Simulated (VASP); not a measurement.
Given:

```yaml
crystal:
  lattice:
    - [4.20714, 0.00000, 0.00000]
    - [-2.10357, 3.64349, 0.00000]
    - [0.00000, 0.00000, 5.18896]
  atoms:
    - { symbol: Al, position: [0.00000, 0.00000, 0.00000] }
    - { symbol: Al, position: [0.33333, 0.66667, 0.64683] }
    - { symbol: Al, position: [0.66667, 0.33333, 0.35317] }
    - { symbol: Pt, position: [0.33333, 0.66667, 0.16613] }
    - { symbol: Pt, position: [0.66667, 0.33333, 0.83387] }
```

Level of theory: PBE GGA, VASP's PBE PAW potentials (set 64) (plane waves; VASP 6.6.1). Numerical set-up: 400 eV cut-off, 8×8×6 Γ-centred mesh, first-order Methfessel-Paxton smearing of 0.10 eV, potentials Al Pt.

Problem. Predict the energy per atom (σ→0), pressure.

Solution. 
energy per atom (σ→0): -5.671 eV/atom
pressure: 3.75 GPa

The absolute energy has meaning only against runs of the same code, potentials and settings.

The structure comes from a computed database's Al3Pt2 entry (P-3m1); how it stands against other phases isn't given here. The cell was not relaxed at this level. The electron count is odd and the run is not spin-polarised, which forces a metal.
